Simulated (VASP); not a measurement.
# CoO (relaxed from the wurtzite structure, space group P6_3mc): computed properties

All values below come from PBEsol GGA, VASP's PBE PAW potentials (set 64) (plane waves; VASP).

* **space group**: P6_3mc (186)
* **cell**: a = 2.843 Å, b = 2.843 Å, c = 5.606 Å, α = 90.00°, β = 90.00°, γ = 120.00°
* **volume per atom**: 9.81 Å^3/atom
* **band gap (over mesh and band path)**: none (metal, semimetal or under 0.01 eV)
* **cell moment**: 3.29 μB
* **density**: 6.34 g/cm³

```yaml
crystal:
  lattice:
    - [2.84270, 0.00000, 0.00000]
    - [-1.42135, 2.46185, 0.00000]
    - [0.00000, 0.00000, 5.60557]
  atoms:
    - { symbol: Co, position: [0.66667, 0.33333, 0.97894], spin: 1.5 }
    - { symbol: Co, position: [0.33333, 0.66667, 0.47894], spin: 1.5 }
    - { symbol: O, position: [0.66667, 0.33333, 0.64626], spin: 0.1 }
    - { symbol: O, position: [0.33333, 0.66667, 0.14626], spin: 0.1 }
```

The moments were started parallel, and other spin orders were not tried in this run. It ended in a low-moment state with about 1.5 μB on each Co, while high-spin Co²⁺ on tetrahedral sites has three unpaired electrons. The small volume, the elongated cell and the missing gap belong to this state, which need not be the ground state, and shouldn't be taken for those of real wurtzite CoO.

The structure was generated: CoO was put into the wurtzite type (P6_3mc), which need not be its known phase. It was relaxed first, which changed the volume by -13 %. Symmetry was kept, so distortions that lower it aren't found.
